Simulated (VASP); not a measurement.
Given:

```xyz
5
Lattice="1.9520 -3.3809 0.0000 1.9520 3.3809 0.0000 0.0000 0.0000 6.0404" Properties=species:S:1:pos:R:3 pbc="T T T"
La     1.9520     1.1270     1.4827
La     1.9520    -1.1270     4.5577
O      0.0000     0.0000     6.0404
O      1.9520     1.1270     3.9004
O      1.9520    -1.1270     2.1400
```

The numbers are results of PBEsol GGA, VASP's PBE PAW potentials (set 64) (plane waves; VASP), not measurements. Numerical set-up: 600 eV cut-off, 10×10×6 Γ-centred mesh, Gaussian smearing of 0.050 eV, potentials La O.

Each row applies one change to this cell, which was relaxed at other settings and keeps the small stress of the first row; at a fixed cut-off the stress holds a Pulay part, so it need not integrate to ΔE exactly. Stress is in GPa, positive when the cell is compressed.

```json
[
 {"change": "none", "ΔE (meV/atom)": "0.0", "σxx": "-0.12", "σyy": "-0.12", "σzz": "-0.14", "largest shear component, with its sign (GPa)": "0.00", "largest force (eV/Å)": "0.013"},
 {"change": "isotropic strain of +0.5 % with the ions relaxed", "ΔE (meV/atom)": "1.3", "σxx": "-2.21", "σyy": "-2.21", "σzz": "-1.67", "largest shear component, with its sign (GPa)": "0.00", "largest force (eV/Å)": "0.005"},
 {"change": "isotropic strain of +1.5 % with the ions relaxed", "ΔE (meV/atom)": "12.0", "σxx": "-5.93", "σyy": "-5.93", "σzz": "-4.31", "largest shear component, with its sign (GPa)": "0.00", "largest force (eV/Å)": "0.002"},
 {"change": "isotropic strain of -1.5 % with the ions relaxed", "ΔE (meV/atom)": "14.4", "σxx": "7.14", "σyy": "7.14", "σzz": "4.95", "largest shear component, with its sign (GPa)": "0.00", "largest force (eV/Å)": "0.004"},
 {"change": "isotropic strain of +2.0 % with the ions relaxed", "ΔE (meV/atom)": "21.2", "σxx": "-7.59", "σyy": "-7.59", "σzz": "-5.51", "largest shear component, with its sign (GPa)": "0.00", "largest force (eV/Å)": "0.003"},
 {"change": "isotropic strain of -2.0 % with the ions relaxed", "ΔE (meV/atom)": "25.8", "σxx": "9.92", "σyy": "9.92", "σzz": "6.89", "largest shear component, with its sign (GPa)": "0.00", "largest force (eV/Å)": "0.004"},
 {"change": "isotropic strain of +2.5 % with the ions relaxed", "ΔE (meV/atom)": "?", "σxx": "?", "σyy": "?", "σzz": "?", "largest shear component, with its sign (GPa)": "?", "largest force (eV/Å)": "?"},
 {"change": "isotropic strain of -2.5 % with the ions relaxed", "ΔE (meV/atom)": "?", "σxx": "?", "σyy": "?", "σzz": "?", "largest shear component, with its sign (GPa)": "?", "largest force (eV/Å)": "?"},
 {"change": "isotropic strain of +3.0 % with the ions relaxed", "ΔE (meV/atom)": "46.5", "σxx": "-10.52", "σyy": "-10.52", "σzz": "-7.68", "largest shear component, with its sign (GPa)": "0.00", "largest force (eV/Å)": "0.000"},
 {"change": "isotropic strain of -3.0 % with the ions relaxed", "ΔE (meV/atom)": "59.4", "σxx": "16.07", "σyy": "16.07", "σzz": "11.20", "largest shear component, with its sign (GPa)": "0.00", "largest force (eV/Å)": "0.003"}
]
```

### Question
Complete the blanks.

### Answer

- isotropic strain of -2.5 % with the ions relaxed, ΔE (meV/atom): 40.7
- isotropic strain of -2.5 % with the ions relaxed, σxx: 12.89
- isotropic strain of -2.5 % with the ions relaxed, σyy: 12.89
- isotropic strain of -2.5 % with the ions relaxed, σzz: 8.97
- isotropic strain of -2.5 % with the ions relaxed, largest shear component, with its sign (GPa): 0.00
- isotropic strain of -2.5 % with the ions relaxed, largest force (eV/Å): 0.003
- isotropic strain of +2.5 % with the ions relaxed, ΔE (meV/atom): 32.7
- isotropic strain of +2.5 % with the ions relaxed, σxx: -9.13
- isotropic strain of +2.5 % with the ions relaxed, σyy: -9.13
- isotropic strain of +2.5 % with the ions relaxed, σzz: -6.65
- isotropic strain of +2.5 % with the ions relaxed, largest shear component, with its sign (GPa): 0.00
- isotropic strain of +2.5 % with the ions relaxed, largest force (eV/Å): 0.004

The largest forces in the strained rows are only what is left when the relaxation stops, below 0.005 eV/Å; their exact values carry no trend with strain.

Failed runs are left out, and for metals the shear rows, which the mesh's noise covers.

The compound is La2O3 in the a-type structure.
